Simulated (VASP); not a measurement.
A VASP calculation is set up with these files.

**INCAR**
```
SYSTEM = NbC
PREC = Accurate
ENCUT = 520
EDIFF = 1E-6
NELM = 100
ALGO = Normal
LREAL = .FALSE.
LASPH = .TRUE.
ISMEAR = 1
SIGMA = 0.1
GGA = PE
LMAXMIX = 4
LWAVE = .FALSE.
LCHARG = .FALSE.
ISIF = 2
```

File KPOINTS:
```
k-points along high-symmetry lines
6
Line-mode
Reciprocal
  0.000000   0.000000   0.000000 ! GAMMA
  0.500000   0.000000   0.500000 ! X

  0.500000   0.000000   0.500000 ! X
  0.625000   0.250000   0.625000 ! U

  0.375000   0.375000   0.750000 ! K
  0.000000   0.000000   0.000000 ! GAMMA

  0.000000   0.000000   0.000000 ! GAMMA
  0.500000   0.500000   0.500000 ! L

  0.500000   0.500000   0.500000 ! L
  0.500000   0.250000   0.750000 ! W

  0.500000   0.250000   0.750000 ! W
  0.500000   0.000000   0.500000 ! X
```

POSCAR:
```
NbC
1
    0.0000000000     2.2350000000     2.2350000000
    2.2350000000     0.0000000000     2.2350000000
    2.2350000000     2.2350000000     0.0000000000
Nb C
1 1
Direct
  0.0000000000   0.0000000000   0.0000000000
  0.5000000000   0.5000000000   0.5000000000
```

POTCAR, in this order: Nb_sv C (PBE.64 set). Program: vasp_std.

Output of the run:

File standard output:
```
 POSCAR found type information on POSCAR NbC
 POSCAR found :  2 types and       2 ions
 Reading from existing POTCAR
 Reading from existing POTCAR
 LDA part: xc-table for (Slater+PW92), standard interpolation
 POSCAR, INCAR and KPOINTS ok, starting setup
 WAVECAR not read
 entering main loop
       N       E                     dE             d eps       ncg     rms          rms(c)
DAV:   1     0.155654453600E+03    0.15565E+03   -0.93441E+03   864   0.143E+03
DAV:   2    -0.122382014963E+02   -0.16789E+03   -0.16010E+03  1004   0.506E+02
DAV:   3    -0.215880869182E+02   -0.93499E+01   -0.88020E+01  1316   0.942E+01
DAV:   4    -0.220181611628E+02   -0.43007E+00   -0.42655E+00  1264   0.198E+01
DAV:   5    -0.220416807834E+02   -0.23520E-01   -0.23219E-01  1388   0.375E+00    0.137E+01
DAV:   6    -0.181474949530E+02    0.38942E+01   -0.24925E+01  1224   0.422E+01    0.582E+00
DAV:   7    -0.175079767979E+02    0.63952E+00   -0.21615E+00  1184   0.137E+01    0.262E+00
DAV:   8    -0.175377975843E+02   -0.29821E-01   -0.48270E-01  1016   0.477E+00    0.142E+00
DAV:   9    -0.174921461983E+02    0.45651E-01   -0.18254E-01  1252   0.327E+00    0.394E-01
DAV:  10    -0.174919277615E+02    0.21844E-03   -0.95840E-03  1292   0.111E+00    0.229E-01
DAV:  11    -0.174915556984E+02    0.37206E-03   -0.13054E-03  1096   0.325E-01    0.418E-02
DAV:  12    -0.174915330555E+02    0.22643E-04   -0.97285E-05  1360   0.802E-02    0.217E-02
DAV:  13    -0.174915350419E+02   -0.19864E-05   -0.31413E-06   976   0.281E-02    0.149E-02
DAV:  14    -0.174915309954E+02    0.40465E-05   -0.14293E-05  1080   0.224E-02    0.192E-03
DAV:  15    -0.174915310849E+02   -0.89556E-07   -0.37954E-07   548   0.675E-03
   1 F= -.17491531E+02 E0= -.17491086E+02  d E =-.133458E-02
```

OUTCAR:
```
------------------------ aborting loop because EDIFF is reached ----------------------------------------
  FORCE on cell =-STRESS in cart. coord.  units (eV):
  Direction    XX          YY          ZZ          XY          YZ          ZX
  --------------------------------------------------------------------------------------
  Total        2.8732571      2.8732571      2.8732571     -0.0000000     -0.0000000     -0.0000000
  in kB      206.1685871    206.1685871    206.1685871     -0.0000000     -0.0000000     -0.0000000
  external PRESSURE =     206.1685871 kB  Pullay stress =       0.0000000 kB
  volume of cell :       22.33
      direct lattice vectors                 reciprocal lattice vectors
     0.000000000  2.235000000  2.235000000    -0.223713647  0.223713647  0.223713647
     2.235000000  0.000000000  2.235000000     0.223713647 -0.223713647  0.223713647
     2.235000000  2.235000000  0.000000000     0.223713647  0.223713647 -0.223713647
  FREE ENERGIE OF THE ION-ELECTRON SYSTEM (eV)
  ---------------------------------------------------
  free  energy   TOTEN  =       -17.4915310849 eV

  energy  without entropy=      -17.4901965056  energy(sigma->0) =      -17.49108623
```
(Selected blocks of OUTCAR.)

Problem. Read input and log: which fault does this run have?
A) the mesh has unequal divisions along equivalent axes and breaks the lattice's symmetry
B) the Γ-only program was given a k-mesh
C) LDAUL, LDAUU and LDAUJ hold more entries than there are species
D) a line-mode KPOINTS file was used for a self-consistent run

Solution. D, a line-mode KPOINTS file was used for a self-consistent run. The run ends without an error. Against the sound run, the energy per atom (σ→0) rises by 1.526 eV/atom; the pressure rises by 18.04 GPa.

To mend it, correct KPOINTS.
KPOINTS:
```
Automatic mesh
0
Gamma
11 11 11
0 0 0
```
The mended run (PBE GGA, plane waves, VASP's PBE PAW potentials (set 64)) converges, and its OSZICAR ends with
```
   1 F= -.20543316E+02 E0= -.20543785E+02  d E =0.140670E-02
```

The compound is NbC in the rock salt structure. The cell was not relaxed at this level. The electron count is odd and the run is not spin-polarised, which forces a metal.
